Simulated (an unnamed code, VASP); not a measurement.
# ZrSe2 in two plane-wave programs, part 2 of 2

One calculation is typed for both programs; each brings its own data sets. How far apart do they land? Of the first pair: The structure shown is the start of the unnamed-code relaxation below; VASP solves that cell, so the two are compared at the walk's first step.

VASP 6.6.1 and the unnamed code.

So far. Step 4 (Comparison): The forces differ by 8.5 meV/Å r.m.s., which is 6.8 % of the r.m.s. force of 0.125 eV/Å (both taken over all components). Where the cell holds vacuum, a pressure given here is an average over it and none of the material. Step 5 (unnamed code: relaxation, PBE with D3(BJ)): This is the run of step 2 again, met here at its other cell.

**6. VASP: single point, PBE with D3(BJ), relaxed cell, pair 2**

Level of this step: PBE with D3(BJ); plane waves and PAW (Zr_sv, Se) (VASP).

The same cell, functional, mesh and smearing now go to VASP, with its own data sets.

Input file INCAR:

```
SYSTEM = ZrSe2
PREC = Accurate
ENCUT = 400
EDIFF = 1E-06
NELM = 120
ISMEAR = -1
SIGMA = 0.02
LREAL = .FALSE.
ALGO = Normal
GGA = PE
IVDW = 12
NBANDS = 30
LASPH = .TRUE.
LORBIT = 11
LWAVE = .FALSE.
LCHARG = .FALSE.
ISIF = 2
LDIPOL = .TRUE.
IDIPOL = 3
DIPOL = 0.5 0.5 0.5
LVHAR = .TRUE.
GGA_COMPAT = .FALSE.
EFERMI = MIDGAP
NELMDL = -8
KPAR = 2
```

Input file POSCAR:

```
ZrSe2
1.0
    3.7577790886      0.0000000000      0.0000000000
   -1.8788895443      3.2543321525      0.0000000000
    0.0000000000      0.0000000000     46.0000000000
Zr Se
2 4
Direct
    0.0000000000      0.0000000000      0.4280394183
    0.0000000000      0.0000000000      0.5719605817
    0.3333333333      0.6666666667      0.4624825807
    0.6666666667      0.3333333333      0.3934277775
    0.6666666667      0.3333333333      0.6065722225
    0.3333333333      0.6666666667      0.5375174193
```

Input file KPOINTS:

```
Automatic mesh
0
Gamma
6 6 1
0 0 0
```

Potentials, in the order of the species: Zr_sv and Se (PBE family, release 64).

Command:

```sh
$ mpirun -np 2 vasp_std
```

Numbers of over 12 decimals in the logs are rounded to 6 here.

Output:

```text
[... set-up lines as in an earlier step ...]
 entering main loop
       N       E                     dE             d eps       ncg     rms          rms(c)
DAV:   1     0.395393650718E+03    0.39539E+03   -0.17458E+04   540   0.984E+02
DAV:   2     0.952401884845E+01   -0.38587E+03   -0.38033E+03   584   0.257E+02
DAV:   3    -0.380583291255E+02   -0.47582E+02   -0.47125E+02   608   0.871E+01
DAV:   4    -0.422492080322E+02   -0.41909E+01   -0.41800E+01   650   0.202E+01
[...]
DAV:  25    -0.390942581759E+02   -0.45749E-05   -0.16345E-07   274   0.861E-04    0.141E-04
DAV:  26    -0.390942595400E+02   -0.13641E-05   -0.34537E-08   222   0.543E-04    0.101E-04
DAV:  27    -0.390942605012E+02   -0.96119E-06   -0.24730E-08   234   0.385E-04
   1 F= -.40984144E+02 E0= -.40984109E+02  d E =-.717100E-04
```

OUTCAR, selected parts (step 6):

```text
 Edisp (eV)   -1.88988

  Total       0.02552     0.02552     0.03751     0.00000     0.00000     0.00000
  in kB       0.07268     0.07268     0.10685     0.00000     0.00000     0.00000
  external pressure =        0.08 kB  Pullay stress =        0.00 kB

 POSITION                                       TOTAL-FORCE (eV/Angst)
 -----------------------------------------------------------------------------------
      0.00000      0.00000     19.68981        -0.000000      0.000000     -0.000356
      0.00000      0.00000     26.31019        -0.000000      0.000000      0.000356
     -0.00000      2.16955     21.27420        -0.000000     -0.000000      0.019505
      1.87889      1.08478     18.09768         0.000000      0.000000     -0.019261
      1.87889      1.08478     27.90232         0.000000     -0.000000      0.019261
     -0.00000      2.16955     24.72580        -0.000000     -0.000000     -0.019505
 -----------------------------------------------------------------------------------
    total drift:                               -0.000000      0.000000     -0.000000

  FREE ENERGIE OF THE ION-ELECTRON SYSTEM (eV)
  ---------------------------------------------------
  free  energy   TOTEN  =       -40.9841443837 eV

  energy  without entropy=      -40.9840726737  energy(sigma->0) =      -40.98410853

[... 1 part as in an earlier step ...]

[... 2 further parts left out ...]
[key lines of the parts left out:]
E-fermi :  -2.7090
```

**7. Differences**

What differs besides the data sets and the points named for the pairs above, as far as they apply: the data sets hold 88 valence electrons in the unnamed code (on its PAW soft_1 files) and 48 in VASP. Total energies have different zeros and are not compared.

Compared:

```
              quantity  unnamed  VASP  difference
gap on the k mesh (eV)   0.254  0.253      +0.001
```

The largest component of a force difference here is 19 meV/Å. A gap on the mesh is an upper bound, since the band edges may lie between its points. Where the cell holds vacuum, a pressure given here is an average over it and none of the material.

**8. The unnamed code: relaxation, PBE with D3(BJ)**

The two programs are compared at the cell with which this relaxation starts, whose forces are those of its first step.

The structure compared here is the start of the unnamed-code relaxation; VASP solves that cell, so the two are compared at the walk's first step.

Input file input.yaml:

```yaml
crystal:
  lattice:
    - [3.79, 0.0, 0.0]
    - [-1.895, 3.2822362803, 0.0]
    - [0.0, 0.0, 46.0]
  atoms:
    - { symbol: Zr, position: [0.0, 0.0, 0.4319565218] }
    - { symbol: Se, position: [0.3333333333, 0.6666666667, 0.4663043478] }
    - { symbol: Se, position: [0.6666666667, 0.3333333333, 0.3976086956] }
    - { symbol: Zr, position: [0.6666666667, 0.3333333333, 0.5680434782] }
    - { symbol: Se, position: [0.0, 0.0, 0.6023913044] }
    - { symbol: Se, position: [0.3333333333, 0.6666666667, 0.5336956522] }
  periodic: [true, true, false]
kpoints:
  mp_grid: { grid: [6, 6, 1] }
hamiltonian:
  xc: pbe
  dispersion: d3bj
  pseudopotentials: { kind: paw, paw: { folder: soft_1 } }
scf:
  occupations: { method: fermi_dirac, width: 0.02 }
relax:
  f_tol: 0.01
  max_steps: 100
  cell: {}
```

Command:

```sh
$ dft run input.yaml --threads 4 --pin off --max-ram 17510MiB --backend cpu --events-out ev --progress --plain --runs-dir out
```

Output:

```text
[...]
Crystal: 6 atoms, lattice volume = 572.225 Å³
Basis set: ecut = 420 eV, 11205 PW (Γ), exchange–correlation on 54×54×640 points (8 copies of the dense FFT grid, shifted against one another)
Bands: 53, of which v1, the nominal top of the filled ones, is band 44 counted from 1 (43 counted from 0)
Symmetry: 12 space group operations
[...]
k-points: 7 of 36
[...]
cell:  # Å, volume = 562.5457 Å³
    - [3.757809, 0, 0]
    - [-1.878904, 3.254358, 0]
    - [0, 0, 46.0]
  atoms:
    - { symbol: Zr, position: [0, 0, 0.427987] }
    - { symbol: Se, position: [0.333333, 0.666667, 0.462436] }
    - { symbol: Se, position: [0.666667, 0.333333, 0.393379] }
    - { symbol: Zr, position: [0.666667, 0.333333, 0.572013] }
    - { symbol: Se, position: [0, 0, 0.606621] }
    - { symbol: Se, position: [0.333333, 0.666667, 0.537564] }
[key lines of the parts left out:]
SCF converged after 7 iterations
Free energy (F): -30254.010783 eV
Fermi energy:    -5.384650 eV
P = ½ c Tr σ = 0.0018 N/m
```

Elapsed: 23 s, on 4 threads of Arm Neoverse V1, shared host; peak memory 1.1 GiB.

**9. VASP: single point, PBE with D3(BJ), start cell, pair 3**

The same cell, functional, mesh and smearing now go to VASP, with its own data sets.

INCAR is that of step 6.

Input file POSCAR:

```
ZrSe2
1.0
    3.7900000000      0.0000000000      0.0000000000
   -1.8950000000      3.2822360000      0.0000000000
    0.0000000000      0.0000000000     46.0000000000
Zr Se
2 4
Direct
    0.0000000000      0.0000000000      0.4319565217
    0.6666667174      0.3333334349      0.5680434783
    0.3333334349      0.6666668698      0.4663043478
    0.6666667174      0.3333334349      0.3976086957
    0.0000000000      0.0000000000      0.6023913043
    0.3333334349      0.6666668698      0.5336956522
```

KPOINTS is that of step 6.

Command:

```sh
$ mpirun -np 2 vasp_std
```

Output:

```text
[... set-up lines as in an earlier step ...]
 entering main loop
       N       E                     dE             d eps       ncg     rms          rms(c)
DAV:   1     0.395852774186E+03    0.39585E+03   -0.17284E+04   524   0.980E+02
DAV:   2     0.114982198568E+02   -0.38435E+03   -0.37405E+03   580   0.257E+02
DAV:   3    -0.369810697546E+02   -0.48479E+02   -0.48134E+02   570   0.886E+01
DAV:   4    -0.422258314479E+02   -0.52448E+01   -0.52328E+01   720   0.213E+01
[...]
DAV:  25    -0.390076095374E+02   -0.28338E-05   -0.62330E-08   240   0.715E-04    0.168E-04
DAV:  26    -0.390076116189E+02   -0.20815E-05   -0.65010E-08   242   0.578E-04    0.121E-04
DAV:  27    -0.390076124528E+02   -0.83389E-06   -0.26932E-08   222   0.373E-04
   1 F= -.40927645E+02 E0= -.40927638E+02  d E =-.130293E-04
```

Parts of OUTCAR (step 9):

```text
 Edisp (eV)   -1.92003

  Total      -1.33530    -1.33530     0.68867     0.00000     0.00000     0.00000
  in kB      -3.73872    -3.73872     1.92820     0.00000     0.00000     0.00000
  external pressure =       -1.85 kB  Pullay stress =        0.00 kB

 POSITION                                       TOTAL-FORCE (eV/Angst)
 -----------------------------------------------------------------------------------
      0.00000      0.00000     19.87000        -0.000000     -0.000000      0.049423
      1.89500      1.09408     26.13000         0.000000      0.000000     -0.049423
      0.00000      2.18816     21.45000         0.000000     -0.000000     -0.370262
      1.89500      1.09408     18.29000        -0.000000     -0.000000      0.006632
      0.00000      0.00000     27.71000         0.000000     -0.000000     -0.006632
      0.00000      2.18816     24.55000        -0.000000     -0.000000      0.370262
 -----------------------------------------------------------------------------------
    total drift:                                0.000000     -0.001192     -0.000055

  FREE ENERGIE OF THE ION-ELECTRON SYSTEM (eV)
  ---------------------------------------------------
  free  energy   TOTEN  =       -40.9276446856 eV

  energy  without entropy=      -40.9276316564  energy(sigma->0) =      -40.92763817

[... 2 parts as in an earlier step ...]

[... 1 further part left out ...]
[key lines of the parts left out:]
E-fermi :  -2.7682
```

**10. Comparison**

What differs besides the data sets and the points named for the pairs above, as far as they apply: the data sets hold 88 valence electrons in the unnamed code (on its PAW soft_1 files) and 48 in VASP. Total energies have different zeros and are not compared.

Forces (eV/Å; atoms numbered as in POSCAR):

```
atom       unnamed x, y, z          VASP x, y, z
 Zr1   0.000, 0.000, 0.050   0.000, 0.000, 0.049
 Zr2  0.000, 0.000, -0.050  0.000, 0.000, -0.049
 Se3  0.000, 0.000, -0.389  0.000, 0.000, -0.370
 Se4   0.000, 0.000, 0.025   0.000, 0.000, 0.007
 Se5  0.000, 0.000, -0.025  0.000, 0.000, -0.007
 Se6   0.000, 0.000, 0.389   0.000, 0.000, 0.370
```

The forces differ by 8.6 meV/Å r.m.s., which is 6.9 % of the r.m.s. force of 0.125 eV/Å (both taken over all components). Where the cell holds vacuum, a pressure given here is an average over it and none of the material.

**11. Results**

```yaml
r_m_s_force_difference_single_point_pbe_with_d3_bj_start_cell_pair_1: 8.5 meV/Å
difference_in_gap_on_the_k_mesh_single_point_pbe_with_d3_bj_relaxed_cell_pair_2: 9.5e-4 eV
r_m_s_force_difference_single_point_pbe_with_d3_bj_relaxed_cell_pair_2: 8.9 meV/Å
r_m_s_force_difference_single_point_pbe_with_d3_bj_start_cell_pair_3: 8.6 meV/Å
```

The r.m.s. force difference is 8.9 meV/Å (single point, PBE with D3(BJ), relaxed cell, pair 2), within the 12 meV/Å picked in this series as the mark of a large difference. The data sets hold unlike numbers of valence electrons (88 in the unnamed code and 48 in VASP), so part of the differences may come from the potentials. 3 further pairs of this series are not shown here. How closely two codes agree says nothing of how well the functional describes the real material.

[Lines on the potential files, build, host, timing and source positions are cut from VASP's logs without a mark.]

[Logs are printed without paths, hosts, clocks, repeated set-up lines and the standing remarks that a program may print on its own settings, such as how far it seeks lower states.]

[Hosts, paths, dates, database ids (printed as entryN), source tags and the programs' standing remarks are cut or masked in the printed files.]

[VASP runs that did not converge can be left out without a line of their own.]
